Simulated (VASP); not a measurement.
# Na2CN2 (space group C2/m): computed properties

Computed with PBEsol GGA, VASP's PBE PAW potentials (set 64) (plane waves; VASP).

```yaml
space_group: C2/m (12)
cell: a = 5.002 Å, b = 4.952 Å, c = 5.528 Å, α = 90.00°, β = 109.61°, γ = 90.00°
volume_per_atom: 12.90 Å³/atom
band gap (over mesh and band path): 3.04 eV
smallest direct gap (over mesh and band path): 3.22 eV
band_edge_character: indirect, A to Γ
density: 2.21 g/cm³
mean ε∞ (DFPT): 2.76
mean ε∞ (independent particles): 3.32
mean static ε: 6.53
optical Γ-point spectrum: 127, 132, 212, 214, 220, 221, 232, 234, 637, 647, 1266, 2049 cm⁻¹
```

```yaml
crystal:
  lattice:
    - [2.50096, -2.47625, 0.00313]
    - [2.50096, 2.47625, 0.00313]
    - [-1.86151, 0.00000, 5.20493]
  atoms:
    - { symbol: Na, position: [0.32459, 0.32459, 0.69035] }
    - { symbol: Na, position: [0.67541, 0.67541, 0.30965] }
    - { symbol: C, position: [0.00000, 0.00000, 0.00000] }
    - { symbol: N, position: [0.15682, 0.15682, 0.22824] }
    - { symbol: N, position: [0.84318, 0.84318, 0.77176] }
```

The structure comes from a computed database's Na2CN2 entry (C2/m); how it stands against other phases isn't given here. It was relaxed first. Symmetry was kept, so distortions that lower it aren't found.
